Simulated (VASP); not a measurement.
**Ca2Sb (a cell with a defect): single point with PBE**

Crystal: Ca2Sb (a cell with a defect).

```
Ca Sb
1.0
    -0.01965    4.79623    0.05892
     4.66678   -0.01965   -0.01844
     2.35579    2.28535   -7.97641
Ca Sb
4 2
Direct
  0.50250 0.03626 0.03493
  0.01538 0.43888 0.97841
  0.30949 0.21986 0.39011
  0.67144 0.63480 0.67023
  0.10660 0.14256 0.75285
  0.92456 0.86378 0.29996
```

The cell was built by a generator and needn't be a form met in nature.

- Program: VASP 6.6.1
- Task: single point
- Functional: PBE
- Potentials or basis: VASP PAW PBE potentials, release 64 (Ca_sv, Sb)
- Cutoff: 520 eV
- k mesh: 3 × 3 × 2
- Occupations: fermi-dirac, width 0.1 eV
- Spin: no spin polarisation

The pressure is 6.5 GPa. The largest force is 4.047 eV/Å and the band gap on the k mesh is 0.40 eV, direct.

Forces on the atoms (eV/Å):
```
Ca  -2.053 -0.008  0.014
Ca   3.338  0.457 -2.242
Ca   1.265  0.822  0.377
Ca   0.378 -0.198  0.111
Sb  -2.037  0.267  1.223
Sb  -0.890 -1.339  0.516
```

Stress tensor (GPa, compression positive):
```
 6.32  1.73 -2.97
 1.73  4.20  0.01
-2.97  0.01  8.96
```

Levels at points of the mesh, in eV from the valence-band top:
```csv
k point,band 23,band 24,band 25,band 26,band 27,band 28
"(0.00, 0.00, 0.00)",-1.25,-1.20,-0.92,0.61,1.15,1.36
"(0.00, 0.00, 0.50)",-1.42,-1.07,-0.93,0.41,1.14,1.40
```

It took 74 s on 1 thread of Intel(R) Xeon(R) Platinum 8375C CPU @ 2.90GHz (Ice Lake), on a shared host, peak memory 0.26 GiB.

Caveat: the k mesh is coarse (spacing up to 0.47 Å⁻¹), so the values aren't converged; spin-orbit coupling is left out, which moves the levels of the heavy elements. A hybrid or GW would open this gap; PBE tends to underestimate it.
